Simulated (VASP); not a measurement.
# Al2BiSb (R3m) in VASP: single point with PBE

Aim: the single point of Al2BiSb with PBE.

Everything below comes from runs of VASP 6.6.1. Logs are shortened: lines on timing, memory, paths and dates and some standing lists are left out, and cuts for length are marked.

## Step 1: The cell of the first run

The structure is trigonal, space group R3m (No. 160). The conventional cell has a = 4.478 Å, b = 4.478 Å, c = 21.704 Å, α = 90.00°, β = 90.00°, γ = 120.00°. Within 3.5 Å of Sb (site symmetry 3m) lie 4 Al at 2.69 to 2.72 Å. Bi (site symmetry 3m) has 4 Al at 2.75 to 2.76 Å within 3.6 Å. Within 3.6 Å of Al (site symmetry 3m) lie 3 Sb at 2.72 Å and 1 Bi at 2.76 Å. Al (site symmetry 3m) has 1 Sb at 2.69 Å and 3 Bi at 2.75 Å within 3.5 Å.

## Step 2: Single point, PBE (biaxial xy strain +1.0%)

Input file INCAR:

```
SYSTEM = Al2BiSb
ALGO = Normal
EDIFF = 1E-6
ENCUT = 500
GGA = PE
GGA_COMPAT = .FALSE.
ISIF = 2
ISMEAR = -1
LASPH = .TRUE.
LCHARG = .FALSE.
LREAL = .FALSE.
LWAVE = .FALSE.
NBANDS = 26
NELM = 120
PREC = Accurate
SIGMA = 0.02
```

Input file KPOINTS:

```
k-points
0
G
  8 8 8
  0 0 0
```

Input file POSCAR:

```
Al2BiSb
1.0
    2.2392249589      1.2928171328      7.2345998765
   -2.2392249589      1.2928171328      7.2345998765
    0.0000000000     -2.5856342655      7.2345998765
Sb Bi Al
1 1 2
Direct
   -0.0004532168     -0.0004532168     -0.0004532168
    0.4999451147      0.4999451147      0.4999451147
    0.6271226395      0.6271226395      0.6271226395
    0.1233854625      0.1233854625      0.1233854625
```

Potentials or basis: VASP PAW PBE potentials, release 64 (Sb_d_GW, Bi_d, Al).

The run is started by

```sh
$ cat potpaw_PBE.64/Sb_d_GW/POTCAR potpaw_PBE.64/Bi_d/POTCAR potpaw_PBE.64/Al/POTCAR > POTCAR
$ mpirun -np 1 vasp_std > vasp.out
```

OUTCAR:

```text
SYSTEM = Al2BiSb
   EDIFF = 1E-6
   ENCUT = 500
   GGA = PE
   ISIF = 2
   ISMEAR = -1
   LASPH = .TRUE.
   LREAL = .FALSE.
   NELM = 120
   PREC = Accurate

 ion  position               nearest neighbor table
   1  1.000  1.000  1.000-   4 2.69   3 2.72   3 2.72   3 2.72
   2  0.500  0.500  0.500-   4 2.75   4 2.75   4 2.75   3 2.76
   3  0.627  0.627  0.627-   1 2.72   1 2.72   1 2.72   2 2.76
   4  0.123  0.123  0.123-   1 2.69   2 2.75   2 2.75   2 2.75

  LATTYP: Found a trigonal (rhomboedric) cell.
 ALAT       =     7.6827690274
 COS(alpha) =     0.8301013632

  Lattice vectors:

 A1 = (   2.2392249589,   1.2928171328,   7.2345998765)
 A2 = (  -2.2392249589,   1.2928171328,   7.2345998765)
 A3 = (   0.0000000000,  -2.5856342655,   7.2345998765)

Analysis of symmetry for initial positions (statically):
=====================================================================
 Subroutine PRICEL returns:
 Original cell was already a primitive cell.

 Routine SETGRP: Setting up the symmetry group for a
 trigonal (rhombohedral) supercell.

 Subroutine GETGRP returns: Found  6 space group operations
 (whereof  6 operations were pure point group operations)
 out of a pool of 12 trial point group operations.

The static configuration has the point symmetry C_3v.

Analysis of symmetry for dynamics (positions and initial velocities):
=====================================================================
 Subroutine PRICEL returns:
 Original cell was already a primitive cell.

 Routine SETGRP: Setting up the symmetry group for a
 trigonal (rhombohedral) supercell.

 Subroutine GETGRP returns: Found  6 space group operations
 (whereof  6 operations were pure point group operations)
 out of a pool of 12 trial point group operations.

The dynamic configuration has the point symmetry C_3v.

 Subroutine INISYM returns: Found  6 space group operations
 (whereof  6 operations are pure point group operations),
 and found     1 'primitive' translations

----------------------------------------------------------------------------------------

                                     Primitive cell

  volume of cell :     125.6610

  direct lattice vectors                    reciprocal lattice vectors
     2.239224959  1.292817133  7.234599876     0.223291545  0.128917433  0.046074882
    -2.239224959  1.292817133  7.234599876    -0.223291545  0.128917433  0.046074882
     0.000000000 -2.585634265  7.234599876     0.000000000 -0.257834867  0.046074882

  length of vectors
     7.682769027  7.682769027  7.682769027     0.261919288  0.261919288  0.261919288

  position of ions in fractional coordinates (direct lattice)
     0.999546783  0.999546783  0.999546783
     0.499945115  0.499945115  0.499945115
     0.627122640  0.627122640  0.627122640
     0.123385463  0.123385463  0.123385463

  ion indices of the primitive-cell ions
   primitive index   ion index
                 1           1
                 2           2
                 3           3
                 4           4

----------------------------------------------------------------------------------------

 KPOINTS: k-points

Automatic generation of k-mesh.
 Grid dimensions read from file:
 generate k-points for:    8    8    8

 Generating k-lattice:

  Cartesian coordinates                     Fractional coordinates (reciprocal lattice)
     0.027911443  0.016114679  0.005759360     0.125000000  0.000000000  0.000000000
    -0.027911443  0.016114679  0.005759360     0.000000000  0.125000000  0.000000000
     0.000000000 -0.032229358  0.005759360     0.000000000  0.000000000  0.125000000

  Length of vectors
     0.032739911  0.032739911  0.032739911

  Shift w.r.t. Gamma in fractional coordinates (k-lattice)
     0.000000000  0.000000000  0.000000000

 Subroutine IBZKPT returns following result:
 ===========================================

 Found     65 irreducible k-points:

 Following reciprocal coordinates:
            Coordinates               Weight
  0.000000  0.000000  0.000000      1.000000
  0.125000  0.000000  0.000000      6.000000
  0.250000  0.000000  0.000000      6.000000
  0.375000  0.000000  0.000000      6.000000
  0.500000  0.000000  0.000000      3.000000
  0.125000  0.125000  0.000000      6.000000
[... 16 lines left out ...]
  0.250000  0.125000  0.125000      6.000000
  0.375000  0.125000  0.125000      6.000000
 [... further k-points ...]
   k-points           NKPTS =     65   k-points in BZ     NKDIM =     65   number of bands    NBANDS=     26
   number of dos      NEDOS =    301   number of ions     NIONS =      4
   total plane-waves  NPLWV = 175616
   dimension x,y,z NGX =    56 NGY =   56 NGZ =   56
   dimension x,y,z NGXF=   112 NGYF=  112 NGZF=  112
   ions per type =               1   1   2
   NGX,Y,Z   is equivalent  to a cutoff of  12.12, 12.12, 12.12 a.u.
   NGXF,Y,Z  is equivalent  to a cutoff of  24.24, 24.24, 24.24 a.u.
 SYSTEM =  Al2BiSb
   PREC   = accura    normal or accurate (medium, high low for compatibility)
   ISTART =      0    job   : 0-new  1-cont  2-samecut
   ICHARG =      2    charge: 1-file 2-atom 10-const
   ISPIN  =      1    spin polarized calculation?
   LNONCOLLINEAR =      F non collinear calculations
   LSORBIT =      F    spin-orbit coupling
   LASPH  =      T    aspherical Exc in radial PAW
   ENCUT  =  500.0 eV  36.75 Ry    6.06 a.u.  14.01 14.01 14.01*2*pi/ulx,y,z
   NELM   =    120;   NELMIN=  2; NELMDL= -5     # of ELM steps
   EDIFF  = 0.1E-05   stopping-criterion for ELM
   LREAL  =      F    real-space projection
   EDIFFG = 0.1E-04   stopping-criterion for IOM
   NSW    =      0    number of steps for IOM
   IBRION =     -1    ionic relax: 0-MD 1-quasi-New 2-CG
   NFREE  =      0    steps in history (QN), initial steepest desc. (CG)
   ISIF   =      2    stress and relaxation
   ISYM   =      2    0-nonsym 1-usesym 2-fastsym
   POTIM  = 0.5000    time-step for ionic-motion
   TEBEG  =    0.0;   TEEND  =   0.0 temperature during run
   PSTRESS=    0.0 pullay stress
   NELECT =      36.0000    total number of electrons
   NUPDOWN=      -1.0000    fix difference up-down
   EMIN   =  10.00;   EMAX   =-10.00  energy-range for DOS
   EFERMI =   0.00;   METHOD = LEGACY
   ISMEAR =    -1;   SIGMA  =   0.02  broadening in eV -4-tet -1-fermi 0-gaus
   EFERMI_NEDOS =   21; number of points for ismear=-14 and -15
   IALGO  =     38    algorithm
   IMIX   =      4    mixing-type and parameters
     AMIX     =   0.40;   BMIX     =  1.00
     AMIX_MAG =   1.60;   BMIX_MAG =  1.00
  volume/ion in A,a.u.               =      31.42       212.00
  Fermi-wavevector in a.u.,A,eV,Ry     =   1.079217  2.039425 15.846834  1.164709
  Thomas-Fermi vector in A             =   2.215176
   LORBIT       =      0    0 simple, 1 ext, 2 COOP (PROOUT), +10 PAW based schemes
   GGA     = PE    functional components
   LHFCALC =     F    Hartree Fock is set to
   AEXX    =    0.0000 exact exchange contribution
   IVDW    =     0    specifies the selected vdW correction
   LEPSILON=     F    determine dielectric tensor
   LRPA    =     F    only Hartree local field effects (RPA)
 non-spin polarized calculation
  energy-cutoff  :      500.00
  volume of cell :      125.66
 maximum number of plane-waves:      3208
   NGX = 27   NGY = 27   NGZ = 27

 number of electron      35.9999997 magnetization

 Free energy of the ion-electron system (eV)
  ---------------------------------------------------
  ext. energy  EPLUGINS =         0.00000000
  ---------------------------------------------------
  free energy    TOTEN  =       -15.72817809 eV

  energy without entropy =      -15.72817641  energy(sigma->0) =      -15.72817725

 E-fermi :   4.1775     XC(G=0):  -8.6019

 val. band max:        4.0202639282   @ k =   0.0000   0.0000   0.0000
 cond. band min:       4.3107354108   @ k =   0.0000   0.0000   0.0000
 fundamental gap:      0.2904714827
 Fermi energy:         4.1774894649

 k-point     1 :       0.0000    0.0000    0.0000
  band No.  band energies     occupation
      1     -24.3902      2.00000
      2     -24.3902      2.00000
      3     -24.3890      2.00000
      4     -24.3729      2.00000
      5     -24.3729      2.00000
      6     -18.0323      2.00000
[... 18 lines left out ...]
     25       7.6392      0.00000
     26       9.9717      0.00000

 k-point     2 :       0.1250    0.0000    0.0000
  band No.  band energies     occupation
      1     -24.3903      2.00000
      2     -24.3898      2.00000
      3     -24.3887      2.00000
      4     -24.3730      2.00000
      5     -24.3729      2.00000
      6     -18.0316      2.00000
[... 18 lines left out ...]
     25       8.0664      0.00000
     26      10.5591      0.00000

 k-point     3 :       0.2500    0.0000    0.0000
  band No.  band energies     occupation
      1     -24.3905      2.00000
      2     -24.3889      2.00000
      3     -24.3879      2.00000
      4     -24.3733      2.00000
      5     -24.3727      2.00000
      6     -18.0321      2.00000
[... 18 lines left out ...]
     25       9.0949      0.00000
     26      10.0483      0.00000

 k-point     4 :       0.3750    0.0000    0.0000
  band No.  band energies     occupation
      1     -24.3909      2.00000
      2     -24.3880      2.00000
      3     -24.3871      2.00000
      4     -24.3736      2.00000
      5     -24.3726      2.00000
      6     -18.0335      2.00000
[... 18 lines left out ...]
     25       9.6061      0.00000
     26       9.8862      0.00000
[... 496 lines left out ...]
      1     -24.3902      2.00000
      2     -24.3902      2.00000
      3     -24.3890      2.00000
      4     -24.3729      2.00000
      5     -24.3729      2.00000
      6     -18.0323      2.00000
[... 18 lines left out ...]
     25       7.6584      0.00000
     26      10.2682      0.00000

 k-point    23 :       0.2500    0.1250    0.1250
  band No.  band energies     occupation
      1     -24.3903      2.00000
      2     -24.3898      2.00000
      3     -24.3887      2.00000
      4     -24.3730      2.00000
      5     -24.3729      2.00000
      6     -18.0316      2.00000
[... 18 lines left out ...]
     25       8.0245      0.00000
     26      10.2655      0.00000

 k-point    24 :       0.3750    0.1250    0.1250
  band No.  band energies     occupation
      1     -24.3905      2.00000
      2     -24.3889      2.00000
      3     -24.3879      2.00000
      4     -24.3733      2.00000
      5     -24.3727      2.00000
      6     -18.0321      2.00000
[... 18 lines left out ...]
     25       8.9634      0.00000
     26       9.6460      0.00000

 [... further k-points ...]

------------------------ aborting loop because EDIFF is reached ----------------------------------------

  FORCE on cell =-STRESS in cart. coord.  units (eV):
  Direction    XX          YY          ZZ          XY          YZ          ZX
  --------------------------------------------------------------------------------------
  -------------------------------------------------------------------------------------
  Total        0.0190044      0.0190044      0.6099642      0.0000000      0.0000000      0.0000000
  in kB        0.2423056      0.2423056      7.7770407      0.0000000      0.0000000      0.0000000
  external PRESSURE =       2.7538840 kB  Pullay stress =       0.0000000 kB

 VOLUME and BASIS-vectors are now :
 -----------------------------------------------------------------------------
  energy-cutoff  :      500.00
  volume of cell :      125.66
      direct lattice vectors                 reciprocal lattice vectors
     2.239224959  1.292817133  7.234599876     0.223291545  0.128917433  0.046074882
    -2.239224959  1.292817133  7.234599876    -0.223291545  0.128917433  0.046074882
     0.000000000 -2.585634265  7.234599876     0.000000000 -0.257834867  0.046074882

 POSITION                                       TOTAL-FORCE (eV/Angst)
 -----------------------------------------------------------------------------------
      0.00000      0.00000     21.69396         0.000000     -0.000000     -0.006568
      0.00000      0.00000     10.85071         0.000000     -0.000000     -0.001574
      0.00000      0.00000     13.61094         0.000000      0.000000      0.022829
      0.00000      0.00000      2.67793         0.000000     -0.000000     -0.014688
 -----------------------------------------------------------------------------------
    total drift:                                0.000000     -0.000000     -0.000280

  FREE ENERGIE OF THE ION-ELECTRON SYSTEM (eV)
  ---------------------------------------------------
  free  energy   TOTEN  =       -15.7281780894 eV

  energy  without entropy=      -15.7281764128  energy(sigma->0) =      -15.72817725
```

It took 6.1 min on 1 thread of Intel Xeon Platinum 8375C at 2.90GHz (Ice Lake), shared host; peak memory 0.6 GiB.

What came out:

- Free energy: -15.7282 eV
- Pressure: 0.3 GPa
- Largest force: 0.023 eV/Å
- Band gap on the k mesh: 0.29 eV

Forces on the atoms (eV/Å):
```
Sb   0.000  0.000 -0.007
Bi   0.000  0.000 -0.002
Al   0.000  0.000  0.023
Al   0.000  0.000 -0.015
```

Stress tensor (GPa, compression positive):
```
0.02 0.00 0.00
0.00 0.02 0.00
0.00 0.00 0.78
```

Levels at points of the mesh, in eV from the valence-band top:
```csv
k point,band 14,band 15,band 16,band 17,band 18,band 19,band 20,band 21,band 22,band 23
"(0.00, 0.00, 0.00)",-1.05,-1.05,0.00,0.00,0.00,0.29,0.77,2.89,2.89,3.03
"(0.50, 0.00, 0.00)",-4.94,-2.69,-2.56,-1.87,-1.48,1.60,1.88,3.99,4.12,4.85
"(0.50, 0.50, 0.00)",-5.30,-2.22,-2.13,-0.91,-0.89,0.77,1.13,1.42,3.63,3.69
"(0.50, 0.50, 0.50)",-3.23,-0.86,-0.86,-0.37,-0.37,1.08,1.15,3.44,3.44,3.76
```

Caveat: the cell differs from its parent crystal (biaxial xy strain +1.0%); spin-orbit coupling is left out, which moves the levels of the heavy elements.
